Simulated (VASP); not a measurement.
Output of a VASP run:

### OSZICAR
```
       N       E                     dE             d eps       ncg     rms          rms(c)
DAV:   1     0.118129071111E+03    0.11813E+03   -0.87901E+03   910   0.124E+03
DAV:   2     0.108805310721E+01   -0.11704E+03   -0.11116E+03  1035   0.287E+02
DAV:   3    -0.433499537291E+01   -0.54230E+01   -0.53939E+01  1085   0.636E+01
DAV:   4    -0.438006343696E+01   -0.45068E-01   -0.45055E-01  1065   0.601E+00
DAV:   5    -0.438075907449E+01   -0.69564E-03   -0.69563E-03  1085   0.735E-01    0.891E+00
DAV:   6    -0.393578014940E+01    0.44498E+00   -0.93315E-01  1355   0.146E+01    0.697E+00
DAV:   7    -0.393308405284E+01    0.26961E-02   -0.17521E-01   965   0.341E+00    0.342E+00
DAV:   8    -0.393313236527E+01   -0.48312E-04   -0.18651E-02  1000   0.198E+00    0.284E-01
DAV:   9    -0.393289644269E+01    0.23592E-03   -0.28045E-03  1078   0.859E-01    0.851E-02
DAV:  10    -0.393304650107E+01   -0.15006E-03   -0.34612E-04   940   0.199E-01    0.837E-02
DAV:  11    -0.393309330511E+01   -0.46804E-04   -0.51029E-05  1020   0.729E-02    0.607E-02
DAV:  12    -0.393312165802E+01   -0.28353E-04   -0.58308E-05   925   0.575E-02    0.168E-02
DAV:  13    -0.393312216366E+01   -0.50564E-06   -0.21092E-06  1114   0.133E-02
   1 F= -.39331222E+01 E0= -.39332120E+01  d E =-.393312E+01
```

**OUTCAR**
```
------------------------ aborting loop because EDIFF is reached ----------------------------------------
  FORCE on cell =-STRESS in cart. coord.  units (eV):
  Direction    XX          YY          ZZ          XY          YZ          ZX
  --------------------------------------------------------------------------------------
  Total        0.0035191      0.0035191      0.0035191     -0.0000000      0.0000000      0.0000000
  in kB        0.1012734      0.1012734      0.1012734     -0.0000000      0.0000000      0.0000000
  external PRESSURE =       0.1012734 kB  Pullay stress =       0.0000000 kB
  volume of cell :       55.67
      direct lattice vectors                 reciprocal lattice vectors
     0.000000000  3.030660881  3.030660881    -0.164980517  0.164980517  0.164980517
     3.030660881  0.000000000  3.030660881     0.164980517 -0.164980517  0.164980517
     3.030660881  3.030660881  0.000000000     0.164980517  0.164980517 -0.164980517
  FREE ENERGIE OF THE ION-ELECTRON SYSTEM (eV)
  ---------------------------------------------------
  free  energy   TOTEN  =        -3.9331221637 eV

  energy  without entropy=       -3.9333917401  energy(sigma->0) =       -3.93321202

 reached required accuracy - stopping structural energy minimisation
```
(Selected blocks of OUTCAR.)

**POSCAR**
```
HgS
1
   -0.0000000000     3.0306608815     3.0306608815
    3.0306608815     0.0000000000     3.0306608815
    3.0306608815     3.0306608815     0.0000000000
Hg S
1 1
Direct
  0.0000000000   0.0000000000   0.0000000000
  0.2500000000   0.2500000000   0.2500000000
```

**Question.** Write an INCAR and KPOINTS that could have produced this output.

**Answer.** This is not unique; one that fits is the input of the run itself, revPBE GGA, plane waves, VASP's PBE PAW potentials (set 64).

**INCAR**
```
SYSTEM  =  HgS
PREC  =  Accurate; ENCUT  =  520; LREAL  =  F
LASPH  =  T
EDIFF  =  1E-6; NELM  =  100; ALGO  =  Normal
LMAXMIX  =  6
ISMEAR  =  1; SIGMA  =  0.1
GGA  =  RE
IBRION  =  2; NSW  =  60; ISIF  =  3
EDIFFG  =  -0.01
LWAVE  =  F; LCHARG  =  F
```

**KPOINTS**
```
Automatic mesh
0
Gamma
9 9 9
0 0 0
```

POTCAR, in this order: Hg S (PBE.64 set). Program: vasp_std.

The compound is HgS in the zinc blende structure, metacinnabar; cinnabar is the stable form. It was relaxed first, which changed the volume by +11 %. The start is the result of an earlier pass.
